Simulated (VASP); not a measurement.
Computed with PBEsol GGA, VASP's PBE PAW potentials (set 64) (plane waves; VASP).

VASP input:

File KPOINTS:
```
Automatic
0
gamma
 8 8 8
0.5 0.5 0.5
```

INCAR:
```
ALGO = Normal
EDIFF = 1E-6
ENCUT = 600
GGA = PS
ISIF = 2
ISMEAR = 0
LASPH = .TRUE.
LCHARG = .FALSE.
LMAXMIX = 6
LREAL = .FALSE.
LWAVE = .FALSE.
NELM = 100
PREC = Accurate
SIGMA = 0.01
SYSTEM = LiTaO3
```

POSCAR:
```
LiTaO3
1
    2.5669800000     1.4820470000     4.6054330000
   -2.5669800000     1.4820470000     4.6054330000
    0.0000000000    -2.9640930000     4.6054330000
Li Ta O
2 2 6
Direct
  0.7167800000   0.7167800000   0.7167800000
  0.2167800000   0.2167800000   0.2167800000
  0.0005430000   0.0005430000   0.0005430000
  0.5005430000   0.5005430000   0.5005430000
  0.7755300000   0.3856900000   0.1332700000
  0.1332700000   0.7755300000   0.3856900000
  0.3856900000   0.1332700000   0.7755300000
  0.6332700000   0.8856900000   0.2755300000
  0.8856900000   0.2755300000   0.6332700000
  0.2755300000   0.6332700000   0.8856900000
```

POTCAR, in this order: Li_sv Ta_pv O (PBE.64 set). Program: vasp_std.

Problem. What will the output report for the number of irreducible k-points (NKPTS), largest plane-wave count, number of space-group operations, FFT grid (NGX, NGY, NGZ)?

Solution. 
```yaml
number of irreducible k-points (NKPTS): 60
largest_plane_wave_count: 3532
number_of_space_group_operations: 6
FFT grid (NGX, NGY, NGZ): 48 × 48 × 48
```

The structure comes from a computed database's LiTaO3 entry; how it stands against other phases isn't given here. The cell was not relaxed at this level. The run is one of a series of settings (ENCUT = 600 against the base run), some of them coarse on purpose.
